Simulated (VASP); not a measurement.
Data:

```
CELL_PARAMETERS angstrom
      3.17276     0.00000     0.00000
      0.00000     3.17276     0.00000
      0.00000     0.00000    24.57887
ATOMIC_POSITIONS crystal
  W  0.50000 0.00000 0.33864
  W  0.00000 0.50000 0.40319
  W  0.50000 0.00000 0.46773
  W  0.00000 0.50000 0.53227
  W  0.50000 0.00000 0.59681
  W  0.00000 0.50000 0.66136
```

The numbers are results of r2SCAN meta-GGA, VASP's PBE PAW potentials (set 64) (plane waves; VASP), not measurements. Settings: PREC = Normal, EDIFF = 1E-5, 400 eV cut-off, 9×9×1 Γ-centred mesh, first-order Methfessel-Paxton smearing of 0.10 eV, potentials W_sv.

### Question
The ions are relaxed. Which structure does the run end with?

### Answer

```
CELL_PARAMETERS angstrom
      3.17276     0.00000     0.00000
      0.00000     3.17276     0.00000
      0.00000     0.00000    24.57887
ATOMIC_POSITIONS crystal
  W  0.50000 0.00000 0.34560
  W  0.00000 0.50000 0.40187
  W  0.50000 0.00000 0.46889
  W  0.00000 0.50000 0.53111
  W  0.50000 0.00000 0.59813
  W  0.00000 0.50000 0.65440
```

### Question
How much energy does the relaxation gain?

### Answer
The energy (σ→0) changes by -71.7 meV/atom, in 7 ionic steps.

| step | E(σ→0) (eV) | max force (eV/Å) | pressure (GPa) | volume (Å³) |
|---|---|---|---|---|
| 1 | -302.1834 | 1.817 | -5.17 | 247.42 |
| 2 | -302.5549 | 0.429 | -3.54 | 247.42 |
| 3 | -302.5563 | 0.348 | -3.39 | 247.42 |
| 4 | -302.5828 | 0.289 | -2.81 | 247.42 |
| 5 | -302.5971 | 0.332 | -1.94 | 247.42 |
| 6 | -302.6123 | 0.078 | -1.49 | 247.42 |
| 7 | -302.6134 | 0.017 | -1.34 | 247.42 |

The cell is a thin slab with vacuum, built from W (bcc): (100) face. The cell was held fixed, and its 1×1 surface mesh rules out the c(2×2) reconstruction that clean W(100) shows at low temperature, so only the layer spacings relax here.
